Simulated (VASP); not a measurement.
# PmN (F-43m) in VASP: notebook

PmN is run at these levels: PBE; tasks: single point.

Program: VASP 6.6.1. These are calculated values, not measurements. Logs are shortened: lines on timing, memory, paths and dates and some standing lists are left out, and cuts for length are marked.

## 1. The cell of the first run

The structure is cubic, space group F-43m (No. 216). The conventional cell has a = 5.367 Å, b = 5.367 Å, c = 5.367 Å, α = 90.00°, β = 90.00°, γ = 90.00°. Within 3.1 Å of Pm (site symmetry -43m) lie 4 N at 2.32 Å. Within 3.1 Å of N (site symmetry -43m) lie 4 Pm at 2.32 Å.

## 2. Single point, PBE, collinear spin, ferromagnetic start (volume scaled by 0.980)

INCAR reads:

```
  ALGO = Normal
  EDIFF = 1E-6
  ENCUT = 600
  GGA = PE
  GGA_COMPAT = F
  ISIF = 2
  ISMEAR = 0
  ISPIN = 2
  LASPH = T
  LCHARG = T
  LELF = T
  LMAXMIX = 6
  LORBIT = 11
  LREAL = F
  LVHAR = T
  LWAVE = F
  MAGMOM = 4.27 0
  NBANDS = 21
  NELM = 200
  PREC = Accurate
  SIGMA = 0.05
```

KPOINTS reads:

```
k-points
0
Gamma
  10 10 10
```

POSCAR reads:

```
PmN
1.0
    0.0000000000      2.6835078301      2.6835078301
    2.6835078301      0.0000000000      2.6835078301
    2.6835078301      2.6835078301      0.0000000000
Pm N
1 1
Direct
    0.0000000000      0.0000000000      0.0000000000
    0.2500000000      0.2500000000      0.2500000000
```

Potentials or basis: VASP PAW PBE potentials, release 64 (Pm, N).

The run is started by

```bash
> cat potpaw_PBE.64/Pm/POTCAR potpaw_PBE.64/N/POTCAR > POTCAR
> mpirun -np 1 vasp_std > vasp.out
```

OUTCAR:

```text
EDIFF = 1E-6
   ENCUT = 600
   GGA = PE
   ISIF = 2
   ISMEAR = 0
   ISPIN = 2
   LASPH = T
   LORBIT = 11
   LREAL = F
   NELM = 200
   PREC = Accurate

 ion  position               nearest neighbor table
   1  0.000  0.000  0.000-   2 2.32   2 2.32   2 2.32   2 2.32
   2  0.250  0.250  0.250-   1 2.32   1 2.32   1 2.32   1 2.32

  LATTYP: Found a face centered cubic cell.
 ALAT       =     5.3670156602

  Lattice vectors:

 A1 = (   0.0000000000,   2.6835078301,   2.6835078301)
 A2 = (   2.6835078301,   0.0000000000,   2.6835078301)
 A3 = (   2.6835078301,   2.6835078301,   0.0000000000)

Analysis of symmetry for initial positions (statically):
[... 5 lines left out ...]
 face centered cubic supercell.

 Subroutine GETGRP returns: Found 24 space group operations
 (whereof 24 operations were pure point group operations)
 out of a pool of 48 trial point group operations.

The static configuration has the point symmetry T_d .

Analysis of symmetry for dynamics (positions and initial velocities):
[... 5 lines left out ...]
 face centered cubic supercell.

 Subroutine GETGRP returns: Found 24 space group operations
 (whereof 24 operations were pure point group operations)
 out of a pool of 48 trial point group operations.

The dynamic configuration has the point symmetry T_d .

Analysis of structural, dynamic, and magnetic symmetry:
=====================================================================
 Subroutine PRICEL returns:
 Original cell was already a primitive cell.

 Routine SETGRP: Setting up the symmetry group for a
 face centered cubic supercell.

 Subroutine GETGRP returns: Found 24 space group operations
 (whereof 24 operations were pure point group operations)
 out of a pool of 48 trial point group operations.

The overall configuration has the point symmetry T_d .

 Subroutine INISYM returns: Found 24 space group operations
 (whereof 24 operations are pure point group operations),
 and found     1 'primitive' translations

----------------------------------------------------------------------------------------

                                     Primitive cell

  volume of cell :      38.6490

  direct lattice vectors                    reciprocal lattice vectors
     0.000000000  2.683507830  2.683507830    -0.186323287  0.186323287  0.186323287
     2.683507830  0.000000000  2.683507830     0.186323287 -0.186323287  0.186323287
[... 104 lines left out ...]
     AMIX     =   0.40;   BMIX     =  1.00
     AMIX_MAG =   1.60;   BMIX_MAG =  1.00
  volume/ion in A,a.u.               =      19.32       130.41
  Fermi-wavevector in a.u.,A,eV,Ry     =   1.314333  2.483729 23.503661  1.727470
  Thomas-Fermi vector in A             =   2.444593
   LORBIT       =     11    0 simple, 1 ext, 2 COOP (PROOUT), +10 PAW based schemes
   GGA     = PE    functional components
   LHFCALC =     F    Hartree Fock is set to
   AEXX    =    0.0000 exact exchange contribution
   IVDW    =     0    specifies the selected vdW correction
   LEPSILON=     F    determine dielectric tensor
   LRPA    =     F    only Hartree local field effects (RPA)
 spin polarized calculation
 Gauss-broadening in eV      SIGMA  =   0.05
  energy-cutoff  :      600.00
  volume of cell :       38.65
 maximum number of plane-waves:      1308
   NGX = 15   NGY = 15   NGZ = 15

 number of electron      19.9999999 magnetization       3.9999824

 Free energy of the ion-electron system (eV)
  ---------------------------------------------------
  ext. energy  EPLUGINS =         0.00000000
  ---------------------------------------------------
  free energy    TOTEN  =       -18.07786248 eV

  energy without entropy =      -18.07527255  energy(sigma->0) =      -18.07656751

 E-fermi :   5.4955     XC(G=0): -10.2211

 val. band max:        5.4862117621   @ k =  -0.4000   0.5000   0.1000
 cond. band min:       5.5156173244   @ k =  -0.4000   0.4000   0.0000
 fundamental gap:      0.0294055623
 Fermi energy:         5.4955077119

 spin component 1

 k-point     1 :       0.0000    0.0000    0.0000
  band No.  band energies     occupation
      1     -32.5272      1.00000
      2     -12.5169      1.00000
      3     -12.5169      1.00000
      4     -12.5169      1.00000
      5      -7.0832      1.00000
      6       2.7610      1.00000
[... 565 lines left out ...]
     20      13.3665      0.00000
     21      14.2081      0.00000

 [... further k-points ...]

 spin component 2

 k-point     1 :       0.0000    0.0000    0.0000
  band No.  band energies     occupation
      1     -30.6589      1.00000
      2     -11.1645      1.00000
      3     -11.1645      1.00000
      4     -11.1645      1.00000
      5      -7.2958      1.00000
      6       2.7730      1.00000
[... 565 lines left out ...]
     20      14.0019      0.00000
     21      14.8262      0.00000

 [... further k-points ...]

------------------------ aborting loop because EDIFF is reached ----------------------------------------

  FORCE on cell =-STRESS in cart. coord.  units (eV):
  Direction    XX          YY          ZZ          XY          YZ          ZX
  --------------------------------------------------------------------------------------
  -------------------------------------------------------------------------------------
  Total        0.5033608      0.5033608      0.5033608      0.0000000     -0.0000000     -0.0000000
  in kB       20.8665855     20.8665855     20.8665855      0.0000000     -0.0000000     -0.0000000
  external PRESSURE =      20.8665855 kB  Pullay stress =       0.0000000 kB

 VOLUME and BASIS-vectors are now :
 -----------------------------------------------------------------------------
  energy-cutoff  :      600.00
  volume of cell :       38.65
      direct lattice vectors                 reciprocal lattice vectors
     0.000000000  2.683507830  2.683507830    -0.186323287  0.186323287  0.186323287
     2.683507830  0.000000000  2.683507830     0.186323287 -0.186323287  0.186323287
     2.683507830  2.683507830  0.000000000     0.186323287  0.186323287 -0.186323287

 POSITION                                       TOTAL-FORCE (eV/Angst)
 -----------------------------------------------------------------------------------
      0.00000      0.00000      0.00000        -0.000000     -0.000000     -0.000000
      1.34175      1.34175      1.34175         0.000000      0.000000      0.000000
 -----------------------------------------------------------------------------------
    total drift:                                0.000000      0.000000      0.000000

  FREE ENERGIE OF THE ION-ELECTRON SYSTEM (eV)
  ---------------------------------------------------
  free  energy   TOTEN  =       -18.0778624761 eV

  energy  without entropy=      -18.0752725465  energy(sigma->0) =      -18.07656751

 total charge

# of ion       s       p       d       f       tot
--------------------------------------------------
    1        2.022   5.581   0.637   4.178  12.418
    2        1.271   2.383   0.000   0.000   3.654
--------------------------------------------------
tot          3.292   7.964   0.637   4.178  16.072

 magnetization (x)

# of ion       s       p       d       f       tot
--------------------------------------------------
    1       -0.011   0.003   0.039   3.996   4.028
    2       -0.009  -0.171   0.000   0.000  -0.180
--------------------------------------------------
tot         -0.020  -0.169   0.039   3.996   3.847
```

stdout:

```text
POSCAR found type information on POSCAR PmN
 POSCAR found :  2 types and       2 ions
 scaLAPACK will be used
 LDA part: xc-table for (Slater+PW92), standard interpolation
 POSCAR, INCAR and KPOINTS ok, starting setup
 FFT: planning ... GRIDC
 FFT: planning ... GRID_SOFT
 FFT: planning ... GRID
 WAVECAR not read
 entering main loop
```

It took 91 s on 1 thread of Intel Xeon Platinum 8488C (Sapphire Rapids), shared host; peak memory 0.25 GiB.

What came out:

```
Free energy                                           : -18.0779 eV
Pressure                                              : 2.1 GPa
Band gap on the k mesh                                : 0.03 eV, indirect (least direct gap 0.06 eV)
Net moment                                            : 4.00 μB per cell
Site moments                                          : Pm +4.03; N -0.18 μB
Valence electrons inside the program's atomic spheres : Pm 12.42; N 3.65
```

Levels at points of the mesh, in eV from the valence-band top:
Spin up:
| k point | band 8 | band 9 | band 10 | band 11 | band 12 | band 13 | band 14 | band 15 | band 16 | band 17 |
| --- | --- | --- | --- | --- | --- | --- | --- | --- | --- | --- |
| (0.00, 0.00, 0.00) | -2.73 | -0.48 | -0.42 | -0.42 | -0.42 | 0.05 | 0.05 | 0.05 | 2.13 | 4.62 |
| (0.50, 0.00, 0.00) | -1.81 | -0.48 | -0.48 | -0.41 | -0.19 | 0.13 | 0.13 | 0.20 | 3.61 | 5.04 |
| (0.50, 0.50, 0.00) | -1.28 | -0.60 | -0.09 | -0.09 | -0.03 | 0.28 | 0.34 | 0.34 | 1.71 | 4.40 |
Spin down:
| k point | band 6 | band 7 | band 8 | band 9 | band 10 | band 11 |
| --- | --- | --- | --- | --- | --- | --- |
| (0.00, 0.00, 0.00) | -2.71 | -2.71 | -2.71 | 0.71 | 2.55 | 2.55 |
| (0.50, 0.00, 0.00) | -2.13 | -2.13 | -1.69 | 1.90 | 2.38 | 2.72 |
| (0.50, 0.50, 0.00) | -3.45 | -0.85 | -0.85 | 2.01 | 2.20 | 2.69 |

Caveat: the cell differs from its parent crystal (volume scaled by 0.980); the magnetic or orbital state may not be the lowest; spin-orbit coupling is left out, which moves the levels of the heavy elements; without U or exact exchange the f levels are misplaced, which can shift volumes.

## 3. Single point, PBE, collinear spin, ferromagnetic start

This run uses another cell than the first one, of 19.72 Å³/atom, 1.020 times its volume.

INCAR reads:

```
PREC = Accurate
ENCUT = 600
EDIFF = 1E-6
ISMEAR = 0
SIGMA = 0.05
LREAL = F
LASPH = T
NELM = 200
ALGO = Normal
ISIF = 2
LWAVE = F
LCHARG = T
ISPIN = 2
MAGMOM = 4.29 0
LORBIT = 11
LMAXMIX = 6
GGA = PE
LELF = T
LVHAR = T
NBANDS = 21
GGA_COMPAT = F
```

KPOINTS reads:

```
Automatic mesh
0
Gamma
  10 10 10
```

POSCAR reads:

```
PmN
1.0
    0.0000000000      2.7016401898      2.7016401898
    2.7016401898      0.0000000000      2.7016401898
    2.7016401898      2.7016401898      0.0000000000
Pm N
1 1
Direct
    0.0000000000      0.0000000000      0.0000000000
    0.2500000000      0.2500000000      0.2500000000
```

Potentials or basis: VASP PAW PBE potentials, release 64 (Pm, N).

The run is started by

```bash
> cat potpaw_PBE.64/Pm/POTCAR potpaw_PBE.64/N/POTCAR > POTCAR
> mpirun -np 1 vasp_std > vasp.out
```

It took 70 s on 1 thread of Intel Xeon Platinum 8488C (Sapphire Rapids), shared host; peak memory 0.26 GiB.

The run converged. Its results:

```
Free energy                                           : -18.0837 eV
Pressure                                              : 0.1 GPa
Band gap on the k mesh                                : 0.03 eV, indirect (least direct gap 0.06 eV)
Net moment                                            : 4.00 μB per cell
Site moments                                          : Pm +4.04; N -0.18 μB
Valence electrons inside the program's atomic spheres : Pm 12.40; N 3.64
```

Levels at points of the mesh, in eV from the valence-band top:
Spin up:
```tsv
k point	band 10	band 11	band 12	band 13	band 14	band 15
(0.00, 0.00, 0.00)	-0.43	-0.43	-0.43	0.05	0.05	0.05
(0.50, 0.00, 0.00)	-0.48	-0.42	-0.18	0.13	0.13	0.21
(0.50, 0.50, 0.00)	-0.09	-0.09	-0.03	0.29	0.33	0.33
```
Spin down:
```csv
k point,band 6,band 7,band 8,band 9,band 10,band 11
"(0.00, 0.00, 0.00)",-2.62,-2.62,-2.62,0.72,2.56,2.56
"(0.50, 0.00, 0.00)",-2.05,-2.05,-1.69,1.92,2.39,2.72
"(0.50, 0.50, 0.00)",-3.35,-0.83,-0.83,2.01,2.21,2.69
```

Caveat: the magnetic or orbital state may not be the lowest; spin-orbit coupling is left out, which moves the levels of the heavy elements; without U or exact exchange the f levels are misplaced, which can shift volumes.

## 4. Single point, PBE, collinear spin, ferromagnetic start

This run uses another cell than the first one, of 19.72 Å³/atom, 1.020 times its volume.

INCAR reads:

```
SYSTEM = PmN
PREC = Accurate
ENCUT = 600
EDIFF = 1E-6
ISMEAR = 0
SIGMA = 0.05
LREAL = .False.
LASPH = .True.
NELM = 200
ALGO = Normal
ISIF = 2
LWAVE = .False.
LCHARG = .False.
ISPIN = 2
MAGMOM = 0.5 0
LORBIT = 11
LMAXMIX = 6
GGA = PE
NBANDS = 21
GGA_COMPAT = .False.
```

KPOINTS reads:

```
regular mesh
0
Gamma
  10 10 10
  0 0 0
```

POSCAR is that of step 3.

Potentials or basis: VASP PAW PBE potentials, release 64 (Pm, N).

The run is started by

```bash
> cat potpaw_PBE.64/Pm/POTCAR potpaw_PBE.64/N/POTCAR > POTCAR
> mpirun -np 1 vasp_std > vasp.out
```

OUTCAR:

```text
SYSTEM = PmN
   PREC = Accurate
   ENCUT = 600
   EDIFF = 1E-6
   ISMEAR = 0
   LREAL = .False.
   LASPH = .True.
   NELM = 200
   ISIF = 2
   ISPIN = 2
   LORBIT = 11
   GGA = PE

 ion  position               nearest neighbor table
   1  0.000  0.000  0.000-   2 2.34   2 2.34   2 2.34   2 2.34
   2  0.250  0.250  0.250-   1 2.34   1 2.34   1 2.34   1 2.34

  LATTYP: Found a face centered cubic cell.
 ALAT       =     5.4032803796
[... 1370 lines left out ...]
  external PRESSURE =       0.8866018 kB  Pullay stress =       0.0000000 kB

 VOLUME and BASIS-vectors are now :
 -----------------------------------------------------------------------------
  energy-cutoff  :      600.00
  volume of cell :       39.44
      direct lattice vectors                 reciprocal lattice vectors
     0.000000000  2.701640190  2.701640190    -0.185072758  0.185072758  0.185072758
     2.701640190  0.000000000  2.701640190     0.185072758 -0.185072758  0.185072758
     2.701640190  2.701640190  0.000000000     0.185072758  0.185072758 -0.185072758

 POSITION                                       TOTAL-FORCE (eV/Angst)
 -----------------------------------------------------------------------------------
      0.00000      0.00000      0.00000         0.000000      0.000000      0.000000
      1.35082      1.35082      1.35082        -0.000000     -0.000000     -0.000000
 -----------------------------------------------------------------------------------
    total drift:                               -0.000000     -0.000000      0.000000

  FREE ENERGIE OF THE ION-ELECTRON SYSTEM (eV)
  ---------------------------------------------------
  free  energy   TOTEN  =       -18.0837096736 eV

  energy  without entropy=      -18.0808386077  energy(sigma->0) =      -18.08227414

 total charge

# of ion       s       p       d       f       tot
--------------------------------------------------
    1        2.020   5.579   0.619   4.180  12.398
    2        1.269   2.374   0.000   0.000   3.643
--------------------------------------------------
tot          3.290   7.953   0.619   4.180  16.042

 magnetization (x)

# of ion       s       p       d       f       tot
--------------------------------------------------
    1       -0.011   0.002   0.038   4.005   4.035
    2       -0.009  -0.174   0.000   0.000  -0.183
--------------------------------------------------
tot         -0.020  -0.171   0.038   4.005   3.852
```

OSZICAR:

```text
N       E                     dE             d eps       ncg     rms          rms(c)
DAV:   1     0.168473731091E+03    0.16847E+03   -0.92827E+03  4244   0.164E+03
DAV:   2     0.652865323680E+01   -0.16195E+03   -0.13936E+03  4290   0.268E+02
[... 13 lines left out ...]
DAV:  16    -0.180837229529E+02   -0.18872E-03   -0.39338E-04  5514   0.139E-01    0.146E-01
DAV:  17    -0.180837200027E+02    0.29502E-05   -0.12040E-04  5296   0.102E-01    0.610E-02
DAV:  18    -0.180837126713E+02    0.73314E-05   -0.18747E-05  6072   0.326E-02    0.411E-02
DAV:  19    -0.180837085350E+02    0.41363E-05   -0.58670E-05  5308   0.832E-02    0.309E-02
DAV:  20    -0.180837101512E+02   -0.16162E-05   -0.70565E-06  5096   0.220E-02    0.192E-02
DAV:  21    -0.180837096736E+02    0.47754E-06   -0.21442E-06  2519   0.162E-02
   1 F= -.18083710E+02 E0= -.18082274E+02  d E =-.287107E-02  mag=     4.0000
```

stdout:

```text
POSCAR found type information on POSCAR PmN
 POSCAR found :  2 types and       2 ions
 scaLAPACK will be used
 LDA part: xc-table for (Slater+PW92), standard interpolation
 POSCAR, INCAR and KPOINTS ok, starting setup
 FFT: planning ... GRIDC
 FFT: planning ... GRID_SOFT
 FFT: planning ... GRID
 WAVECAR not read
 entering main loop
```

Wall time 72 s (1 thread of Intel Xeon Platinum 8488C (Sapphire Rapids), shared host); peak memory 0.26 GiB.

What came out:

- Free energy: -18.0837 eV
- Pressure: 0.1 GPa
- Band gap on the k mesh: 0.03 eV, indirect (least direct gap 0.06 eV)
- Net moment: 4.00 μB per cell
- Site moments: Pm +4.04; N -0.18 μB
- Valence electrons inside the program's atomic spheres: Pm 12.40; N 3.64

Caveat: the magnetic or orbital state may not be the lowest; spin-orbit coupling is left out, which moves the levels of the heavy elements; without U or exact exchange the f levels are misplaced, which can shift volumes.

## 5. Single point, PBE, collinear spin, ferromagnetic start

This run uses another cell than the first one, of 19.72 Å³/atom, 1.020 times its volume.

INCAR reads:

```
SYSTEM = PmN
  PREC = Accurate
  ENCUT = 600
  EDIFF = 1E-6
  ISMEAR = 0
  SIGMA = 0.05
  LREAL = .FALSE.
  LASPH = .TRUE.
  NELM = 200
  ALGO = Normal
  ISIF = 2
  LWAVE = .FALSE.
  LCHARG = .TRUE.
  ISPIN = 2
  MAGMOM = 4.27 0
  LORBIT = 11
  LMAXMIX = 6
  GGA = PE
  LELF = .TRUE.
  LVHAR = .TRUE.
  NBANDS = 21
  GGA_COMPAT = .FALSE.
```

KPOINTS reads:

```
regular mesh
0
G
  10 10 10
  0 0 0
```

POSCAR is that of step 4.

The run is started by

```bash
> cat potpaw_PBE.64/Pm/POTCAR potpaw_PBE.64/N/POTCAR > POTCAR
> mpirun -np 1 vasp_std > vasp.out
```

It took 69 s on 1 thread of Intel Xeon Platinum 8488C (Sapphire Rapids), shared host; peak memory 0.26 GiB.

It converged, with:

- Free energy: -18.0837 eV
- Pressure: 0.1 GPa
- Band gap on the k mesh: 0.03 eV, indirect (least direct gap 0.06 eV)
- Net moment: 4.00 μB per cell
- Site moments: Pm +4.04; N -0.18 μB
- Valence electrons inside the program's atomic spheres: Pm 12.40; N 3.64

Levels at points of the mesh, in eV from the valence-band top:
Spin up:
```
           k point  band 8  band 9  band 10  band 11  band 12  band 13  band 14  band 15  band 16  band 17
(0.00, 0.00, 0.00)   -2.63   -0.45    -0.43    -0.43    -0.43     0.05     0.05     0.05     2.08     4.59
(0.50, 0.00, 0.00)   -1.80   -0.48    -0.48    -0.42    -0.18     0.13     0.13     0.21     3.58     4.99
(0.50, 0.50, 0.00)   -1.25   -0.61    -0.09    -0.09    -0.03     0.29     0.33     0.33     1.70     4.36
```
Spin down:
```
           k point  band 6  band 7  band 8  band 9  band 10  band 11
(0.00, 0.00, 0.00)   -2.62   -2.62   -2.62    0.72     2.56     2.56
(0.50, 0.00, 0.00)   -2.05   -2.05   -1.69    1.92     2.39     2.72
(0.50, 0.50, 0.00)   -3.35   -0.83   -0.83    2.01     2.21     2.69
```

Caveat: the magnetic or orbital state may not be the lowest; spin-orbit coupling is left out, which moves the levels of the heavy elements; without U or exact exchange the f levels are misplaced, which can shift volumes. A k mesh can miss the band edges.
